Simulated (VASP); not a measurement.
# VSiN3 (R-3c) in VASP: density of states with LDA

Aim: the density of states of VSiN3 with LDA.

Everything below comes from runs of VASP 6.6.1. Logs are shortened: lines on timing, memory, paths and dates and some standing lists are left out, and cuts for length are marked.

### 1 The structure

The structure is trigonal, space group R-3c (No. 167). The conventional cell has a = 4.933 Å, b = 4.933 Å, c = 15.448 Å, α = 90.00°, β = 90.00°, γ = 120.00°. Si (site symmetry 32) is surrounded by 3 N at 1.48 Å. N (site symmetry 2) has 1 Si at 1.48 Å as nearest neighbours. V (site symmetry -3) is surrounded by 6 N at 2.16 Å.

The cell was built by a generator and needn't be a form met in nature.

### 2 Density of states, LDA

POSCAR reads:

```
VSiN3
1.0
    2.4666472400      4.2723541900      0.0000000000
   -2.4666472400      4.2723541900      0.0000000000
    0.0000000000     -2.8482354600      5.1494075700
Si N V
2 6 2
Direct
    0.2500000000      0.2500000000      0.7500000000
    0.7500000000      0.7500000000      0.2500000000
    0.9500000000      0.2500000000      0.7500000000
    0.5500000000      0.9500000000      0.7500000000
    0.2500000000      0.5500000000      0.7500000000
    0.0500000000      0.7500000000      0.2500000000
    0.4500000000      0.0500000000      0.2500000000
    0.7500000000      0.4500000000      0.2500000000
    0.0000000000      0.0000000000      0.0000000000
    0.5000000000      0.5000000000      0.5000000000
```

INCAR.step1 reads:

```
SYSTEM = VSiN3
PREC = Accurate ; ENCUT = 520
EDIFF = 1E-7 ; ISMEAR = 0
SIGMA = 0.0158 ; LREAL = .False.
LASPH = .True. ; NELM = 100
ALGO = Fast ; ISIF = 2
LWAVE = .False. ; LCHARG = .True.
LMAXMIX = 4 ; GGA = CA
NBANDS = 43
```

KPOINTS.step1 reads:

```
Automatic mesh
0
Gamma
  6 6 6
  0 0 0
```

INCAR.step2 reads:

```
SYSTEM = VSiN3
PREC = Accurate ; ENCUT = 520
EDIFF = 1E-7 ; ISMEAR = -5
SIGMA = 0.0158 ; LREAL = .False.
LASPH = .True. ; NELM = 100
ALGO = Fast ; ISIF = 2
LWAVE = .False. ; LCHARG = .False.
LMAXMIX = 4 ; GGA = CA
LORBIT = 11 ; NBANDS = 43
NEDOS = 2001 ; ICHARG = 11
```

KPOINTS.step2 reads:

```
Automatic mesh
0
Gamma
  9 9 9
  0 0 0
```

Potentials or basis: VASP PAW LDA potentials, release 64 (Si, N, V_sv).

The run is started by

```sh
$ cat potpaw_LDA.64/Si/POTCAR potpaw_LDA.64/N/POTCAR potpaw_LDA.64/V_sv/POTCAR > POTCAR
$ cp INCAR.step1 INCAR
$ cp KPOINTS.step1 KPOINTS
$ mpirun -np 1 vasp_std > vasp.out
$ cp INCAR.step2 INCAR
$ cp KPOINTS.step2 KPOINTS
$ mpirun -np 1 vasp_std > vasp.out
```

OUTCAR:

```text
SYSTEM = VSiN3
   PREC = Accurate
   ENCUT = 520
   EDIFF = 1E-7
   ISMEAR = -5
   LREAL = .False.
   LASPH = .True.
   NELM = 100
   ISIF = 2
   GGA = CA
   LORBIT = 11
   ICHARG = 11

 ion  position               nearest neighbor table
   1  0.250  0.250  0.750-   3 1.48   5 1.48   4 1.48
   2  0.750  0.750  0.250-   6 1.48   8 1.48   7 1.48
   3  0.950  0.250  0.750-   1 1.48   9 2.16  10 2.16
   4  0.550  0.950  0.750-   1 1.48   9 2.16  10 2.16
   5  0.250  0.550  0.750-   1 1.48  10 2.16   9 2.16
   6  0.050  0.750  0.250-   2 1.48   9 2.16  10 2.16
   7  0.450  0.050  0.250-   2 1.48   9 2.16  10 2.16
   8  0.750  0.450  0.250-   2 1.48  10 2.16   9 2.16
   9  0.000  0.000  0.000-   3 2.16   6 2.16   4 2.16   7 2.16   5 2.16   8 2.16
  10  0.500  0.500  0.500-   5 2.16   8 2.16   7 2.16   4 2.16   3 2.16   6 2.16

  LATTYP: Found a trigonal (rhomboedric) cell.
 ALAT       =     5.8846292224
 COS(alpha) =     0.6485966667

  Lattice vectors:

 A1 = (   2.4666472400,   1.4241187300,   5.1494075700)
 A2 = (  -2.4666472400,   1.4241187300,   5.1494075700)
 A3 = (   0.0000000000,  -2.8482354600,   5.1494075700)

Analysis of symmetry for initial positions (statically):
=====================================================================
 Subroutine PRICEL returns:
 Original cell was already a primitive cell.

 Routine SETGRP: Setting up the symmetry group for a
 trigonal (rhombohedral) supercell.

 Subroutine GETGRP returns: Found 12 space group operations
 (whereof  6 operations were pure point group operations)
 out of a pool of 12 trial point group operations.

The static configuration has the point symmetry S_6 .
 The point group associated with its full space group is D_3d.

Analysis of symmetry for dynamics (positions and initial velocities):
=====================================================================
 Subroutine PRICEL returns:
 Original cell was already a primitive cell.

 Routine SETGRP: Setting up the symmetry group for a
 trigonal (rhombohedral) supercell.

 Subroutine GETGRP returns: Found 12 space group operations
 (whereof  6 operations were pure point group operations)
 out of a pool of 12 trial point group operations.

The dynamic configuration has the point symmetry S_6 .
 The point group associated with its full space group is D_3d.

 Subroutine INISYM returns: Found 12 space group operations
 (whereof  6 operations are pure point group operations),
 and found     1 'primitive' translations

----------------------------------------------------------------------------------------

                                     Primitive cell

  volume of cell :     108.5329

  direct lattice vectors                    reciprocal lattice vectors
     2.466647240  4.272354190  0.000000000     0.202704299  0.117031495  0.064732350
    -2.466647240  4.272354190  0.000000000    -0.202704299  0.117031495  0.064732350
     0.000000000 -2.848235460  5.149407570     0.000000000  0.000000000  0.194197097

  length of vectors
     4.933290883  4.933290883  5.884627733     0.242849091  0.242849091  0.194197097

  position of ions in fractional coordinates (direct lattice)
     0.250000000  0.250000000  0.750000000
     0.750000000  0.750000000  0.250000000
     0.950000000  0.250000000  0.750000000
     0.550000000  0.950000000  0.750000000
     0.250000000  0.550000000  0.750000000
     0.050000000  0.750000000  0.250000000
     0.450000000  0.050000000  0.250000000
     0.750000000  0.450000000  0.250000000
     0.000000000  0.000000000  0.000000000
     0.500000000  0.500000000  0.500000000

  ion indices of the primitive-cell ions
   primitive index   ion index
                 1           1
                 2           2
                 3           3
                 4           4
                 5           5
                 6           6
                 7           7
                 8           8
                 9           9
                10          10

----------------------------------------------------------------------------------------

 KPOINTS: Automatic mesh

Automatic generation of k-mesh.
 Grid dimensions read from file:
 generate k-points for:    9    9    9

 Generating k-lattice:

  Cartesian coordinates                     Fractional coordinates (reciprocal lattice)
     0.022522700  0.013003499  0.007192483     0.111111111  0.000000000 -0.000000000
    -0.022522700  0.013003499  0.007192483     0.000000000  0.111111111 -0.000000000
     0.000000000  0.000000000  0.021577455     0.000000000  0.000000000  0.111111111

  Length of vectors
     0.026983232  0.026983232  0.021577455

  Shift w.r.t. Gamma in fractional coordinates (k-lattice)
     0.000000000  0.000000000  0.000000000

 TETIRR: Found    369 inequivalent tetrahedra from     4374

 Subroutine IBZKPT returns following result:
 ===========================================

 Found     85 irreducible k-points:

 Following reciprocal coordinates:
            Coordinates               Weight
  0.000000  0.000000  0.000000      1.000000
  0.111111 -0.000000  0.000000      6.000000
  0.222222 -0.000000  0.000000      6.000000
  0.333333  0.000000  0.000000      6.000000
  0.444444 -0.000000  0.000000      6.000000
  0.111111  0.111111  0.000000      6.000000
[... 16 lines left out ...]
 -0.333333  0.333333  0.000000      6.000000
  0.444444  0.444444  0.000000      6.000000
 [... further k-points ...]
   k-points           NKPTS =     85   k-points in BZ     NKDIM =     85   number of bands    NBANDS=     43
   number of dos      NEDOS =   2001   number of ions     NIONS =     10
   total plane-waves  NPLWV =  76800
   dimension x,y,z NGX =    40 NGY =   40 NGZ =   48
   dimension x,y,z NGXF=    80 NGYF=   80 NGZF=   96
   ions per type =               2   6   2
   NGX,Y,Z   is equivalent  to a cutoff of  13.48, 13.48, 13.56 a.u.
   NGXF,Y,Z  is equivalent  to a cutoff of  26.96, 26.96, 27.12 a.u.
 SYSTEM =  VSiN3
   PREC   = accura    normal or accurate (medium, high low for compatibility)
   ISTART =      0    job   : 0-new  1-cont  2-samecut
   ICHARG =     11    charge: 1-file 2-atom 10-const
   ISPIN  =      1    spin polarized calculation?
   LNONCOLLINEAR =      F non collinear calculations
   LSORBIT =      F    spin-orbit coupling
   LASPH  =      T    aspherical Exc in radial PAW
   ENCUT  =  520.0 eV  38.22 Ry    6.18 a.u.   9.17  9.17 10.94*2*pi/ulx,y,z
   NELM   =    100;   NELMIN=  2; NELMDL=  0     # of ELM steps
   EDIFF  = 0.1E-06   stopping-criterion for ELM
   LREAL  =      F    real-space projection
   EDIFFG = 0.1E-05   stopping-criterion for IOM
   NSW    =      0    number of steps for IOM
   IBRION =     -1    ionic relax: 0-MD 1-quasi-New 2-CG
   NFREE  =      0    steps in history (QN), initial steepest desc. (CG)
   ISIF   =      2    stress and relaxation
   ISYM   =      2    0-nonsym 1-usesym 2-fastsym
   POTIM  = 0.5000    time-step for ionic-motion
   TEBEG  =    0.0;   TEEND  =   0.0 temperature during run
   PSTRESS=    0.0 pullay stress
   NELECT =      64.0000    total number of electrons
   NUPDOWN=      -1.0000    fix difference up-down
   EMIN   =  10.00;   EMAX   =-10.00  energy-range for DOS
   EFERMI =   0.00;   METHOD = LEGACY
   ISMEAR =    -5;   SIGMA  =   0.02  broadening in eV -4-tet -1-fermi 0-gaus
   EFERMI_NEDOS =   21; number of points for ismear=-14 and -15
   IALGO  =     68    algorithm
   IMIX   =      4    mixing-type and parameters
     AMIX     =   0.40;   BMIX     =  1.00
     AMIX_MAG =   1.60;   BMIX_MAG =  1.00
  volume/ion in A,a.u.               =      10.85        73.24
  Fermi-wavevector in a.u.,A,eV,Ry     =   1.372822  2.594258 25.642096  1.884641
  Thomas-Fermi vector in A             =   2.498395
   LORBIT       =     11    0 simple, 1 ext, 2 COOP (PROOUT), +10 PAW based schemes
   GGA     = CA    functional components
   LHFCALC =     F    Hartree Fock is set to
   AEXX    =    0.0000 exact exchange contribution
   IVDW    =     0    specifies the selected vdW correction
   LEPSILON=     F    determine dielectric tensor
   LRPA    =     F    only Hartree local field effects (RPA)
 non-spin polarized calculation
 RMM-DIIS sequential band-by-band and
 Fermi weights with tetrahedron method with Bloechl corrections
  energy-cutoff  :      520.00
  volume of cell :      108.53
 maximum number of plane-waves:      2942
 NGX is ok and might be reduce to    40

 number of electron      64.0000007 magnetization

 Free energy of the ion-electron system (eV)
  ---------------------------------------------------
  ext. energy  EPLUGINS =         0.00000000
  ---------------------------------------------------
  free energy    TOTEN  =       -82.01573668 eV

  energy without entropy =      -82.01573668  energy(sigma->0) =      -82.01573668

 E-fermi :   5.3092     XC(G=0): -11.6234

 val. band max:        5.3850144762   @ k =   0.0000   0.0000   0.0000
 cond. band min:       5.2832369397   @ k =  -0.4444   0.4444   0.0000
 fundamental gap:     -0.1017775366
 Fermi energy:         5.3091627699

 k-point     1 :       0.0000    0.0000    0.0000
  band No.  band energies     occupation
      1     -59.3874      2.00000
      2     -59.3859      2.00000
      3     -33.5958      2.00000
      4     -33.5958      2.00000
      5     -33.5872      2.00000
      6     -33.5872      2.00000
[... 1093 lines left out ...]
     42       8.8646      0.00000
     43      12.3984      0.00000

 [... further k-points ...]

------------------------ aborting loop because EDIFF is reached ----------------------------------------

  FORCE on cell =-STRESS in cart. coord.  units (eV):
  Direction    XX          YY          ZZ          XY          YZ          ZX
  --------------------------------------------------------------------------------------
  -------------------------------------------------------------------------------------
  Total       28.9451520     28.9450957    -24.9244465      0.0000000     -0.0000032      0.0000000
  in kB      427.2920961    427.2912652   -367.9379192      0.0000000     -0.0000476      0.0000000
  external PRESSURE =     162.2151474 kB  Pullay stress =       0.0000000 kB

 VOLUME and BASIS-vectors are now :
 -----------------------------------------------------------------------------
  energy-cutoff  :      520.00
  volume of cell :      108.53
      direct lattice vectors                 reciprocal lattice vectors
     2.466647240  4.272354190  0.000000000     0.202704299  0.117031495  0.064732350
    -2.466647240  4.272354190  0.000000000    -0.202704299  0.117031495  0.064732350
     0.000000000 -2.848235460  5.149407570     0.000000000  0.000000000  0.194197097

 POSITION                                       TOTAL-FORCE (eV/Angst)
 -----------------------------------------------------------------------------------
      0.00000      0.00000      3.86206        -0.000000     -0.000000     -0.000000
      0.00000      5.69647      1.28735        -0.000000     -0.000000     -0.000000
      1.72665      2.99065      3.86206        -6.167292    -10.682053     -0.000000
     -0.98666      4.27235      3.86206        12.334585     -0.000000     -0.000000
     -0.73999      1.28171      3.86206        -6.167292     10.682053     -0.000000
     -1.72665      2.70582      1.28735         6.167292     10.682053      0.000000
      0.98666      1.42412      1.28735       -12.334585     -0.000000     -0.000000
      0.73999      4.41477      1.28735         6.167292    -10.682053      0.000000
      0.00000      0.00000      0.00000        -0.000000     -0.000000     -0.000000
      0.00000      2.84824      2.57470        -0.000000     -0.000000     -0.000000
 -----------------------------------------------------------------------------------
    total drift:                                0.000000      0.000000     -0.000000

  FREE ENERGIE OF THE ION-ELECTRON SYSTEM (eV)
  ---------------------------------------------------
  free  energy   TOTEN  =       -82.0157366799 eV

  energy  without entropy=      -82.0157366799  energy(sigma->0) =      -82.01573668

 total charge

# of ion       s       p       d       tot
------------------------------------------
    1        0.843   1.395   0.000   2.238
    2        0.843   1.395   0.000   2.238
    3        1.264   2.550   0.000   3.814
    4        1.264   2.550   0.000   3.814
    5        1.264   2.550   0.000   3.814
    6        1.264   2.550   0.000   3.814
    7        1.264   2.550   0.000   3.814
    8        1.264   2.550   0.000   3.814
    9        2.247   6.221   2.649  11.118
   10        2.247   6.221   2.649  11.118
--------------------------------------------------
tot         13.765  30.534   5.299  49.597
```

Run time: 8.5 min. Hardware: 1 thread of Intel Xeon 6975P-C (Granite Rapids), shared host; peak memory 0.4 GiB.

Results:

```
Valence electrons inside the program's atomic spheres : Si 2.24; N 3.81; V 11.12
```

States per cell in windows of 1 eV (zero at the Fermi level; states under -8 eV left out):
```tsv
from (eV)	total	V9_d	V10_d	N3_p	N5_p	N6_p	N8_p
-8.0	0.00	0.00	0.00	0.00	0.00	0.00	0.00
-7.0	0.03	0.00	0.00	0.00	0.00	0.00	0.00
-6.0	4.66	0.15	0.15	0.26	0.26	0.26	0.26
-5.0	6.60	0.36	0.36	0.40	0.40	0.40	0.40
-4.0	5.73	0.52	0.52	0.38	0.38	0.38	0.38
-3.0	6.99	0.54	0.54	0.51	0.51	0.51	0.51
-2.0	6.31	0.41	0.41	0.50	0.50	0.50	0.50
-1.0	5.80	0.61	0.61	0.44	0.44	0.44	0.44
0.0	8.76	3.19	3.19	0.18	0.18	0.18	0.18
1.0	3.44	1.07	1.07	0.12	0.12	0.12	0.12
2.0	3.89	1.29	1.29	0.11	0.11	0.11	0.11
3.0	4.38	1.27	1.27	0.17	0.17	0.17	0.17
4.0	0.00	0.00	0.00	0.00	0.00	0.00	0.00
5.0	0.13	0.00	0.00	0.00	0.00	0.00	0.00
6.0	1.41	0.02	0.02	0.03	0.03	0.03	0.03
7.0	0.46	0.01	0.01	0.01	0.01	0.01	0.01
```

Caveat: the run has no spin polarisation; tetrahedron occupations give inexact forces and stress in metals.
